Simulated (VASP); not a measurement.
```
Mg2Si
1.0
    0.00000     3.09613     3.24035
    3.13111     0.00000     3.24035
    3.13111     3.09613     0.00000
Mg Si
2 1
Direct
  0.25000   0.25000   0.25000
  0.75000   0.75000   0.75000
  0.98797   0.01203   0.01203
```

The base run (VASP): PBE GGA, plane waves, VASP's PBE PAW potentials (set 64). Settings: 400 eV cut-off, 6×6×6 Γ-centred mesh, Gaussian smearing of 0.050 eV, potentials Mg Si.

The base run took about 10 core-seconds. Times come from single runs on busy shared machines, so they are rough: good to a factor of about 2.

Pressures at a finite cut-off hold a Pulay part. With the base potentials it is small here: the pressure is 1.44 GPa at both 400 and 800 eV.

| setting | cost over the base run | electronic steps | bands | pressure (GPa) |
|---|---|---|---|---|
| base run | reference | 12 | 8 | 1.44 |
| ENCUT = 520 | within a factor of 2 | 12 | 8 | 1.43 |
| ENCUT = 520, POTCAR Mg Si_GW (PBE.64 set) | within a factor of 2 | 12 | 8 | 1.42 |
| ENCUT = 800 | about 3 times | 12 | 8 | 1.44 |
| ENCUT = 520, POTCAR Mg_pv Si (PBE.64 set) | about 3 times | 13 | 14 | 1.50 |
| ENCUT = 800, POTCAR Mg Si_sv_GW (PBE.64 set) | about 5 times | 13 | 12 | 1.14 |
| ENCUT = 800, POTCAR Mg_sv Si (PBE.64 set) | about 5 times | 12 | 16 | 1.22 |

Left out are runs that failed, have no time on record or changed the cell.

The compound is Mg2Si in the antifluorite structure. The cell was not relaxed at this level, it is distorted from the ideal structure.
